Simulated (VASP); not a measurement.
Level of theory: optB86b-vdW, VASP's PBE PAW potentials (set 64) (plane waves; VASP).

VASP ran on this input.

POSCAR:
```
TiS2
1.0
  1.6676333002  -2.8884259531   0.0000000000
  1.6676333002   2.8884259531   0.0000000000
  0.0000000000   0.0000000000   5.7211368701
Ti S
1 2
Cart
  0.0000000000   0.0000000000   0.0000000000
  1.6676333002   0.9628105767   1.4367430990
  1.6676333002  -0.9628105767   4.2843937711
```

File KPOINTS:
```
K-points
0
G
10 10 5
0 0 0
```

### INCAR
```
! general
SYSTEM   = TiS2
PREC     = Accurate
ENCUT    = 520
LREAL    = .FALSE.
LASPH    = .TRUE.

! electronic loop
EDIFF    = 1E-6
NELM     = 100
ALGO     = Normal
LMAXMIX  = 4

! smearing
ISMEAR   = 1
SIGMA    = 0.1

! functional
GGA      = MK
LUSE_VDW = .TRUE.
AGGAC    = 0.0
PARAM1   = 0.1234
PARAM2   = 1.0

! ions
IBRION   = 2
NSW      = 60
ISIF     = 3
EDIFFG   = -0.02

! output
LWAVE    = .FALSE.
LCHARG   = .FALSE.
```

POTCAR, in this order: Ti_sv S (PBE.64 set). Program: vasp_std.

Energy and stress use the plane-wave basis of the starting cell.

### Question
What does the run give for the energy per atom (σ→0), volume per atom, band gap (on the k-mesh)?

### Answer

| Quantity | Result |
|---|---|
| energy per atom (σ→0) | -4.821 eV/atom |
| band gap (on the k-mesh) | none (metal, semimetal or under 0.01 eV) |
| volume per atom | 18.81 Å³/atom |

### OSZICAR
```
...
DAV:   1    -0.144646218690E+02   -0.23990E-02   -0.10827E-01  2056   0.415E+00    0.322E-01
DAV:   2    -0.144633832542E+02    0.12386E-02   -0.12616E-02  1928   0.767E-01    0.244E-01
DAV:   3    -0.144629331309E+02    0.45012E-03   -0.64014E-03  2456   0.654E-01    0.130E-01
DAV:   4    -0.144626088108E+02    0.32432E-03   -0.15062E-03  2488   0.261E-01    0.415E-02
DAV:   5    -0.144625982553E+02    0.10555E-04   -0.10724E-04  2504   0.824E-02    0.216E-02
DAV:   6    -0.144625978660E+02    0.38935E-06   -0.12823E-05  2392   0.326E-02    0.513E-03
DAV:   7    -0.144625976661E+02    0.19987E-06   -0.13233E-06  1168   0.848E-03
   5 F= -.14462598E+02 E0= -.14462522E+02  d E =-.256167E-02
```

The compound is TiS2 in the 1T layered structure. This run relaxes it. Symmetry was kept, so distortions that lower it aren't found.
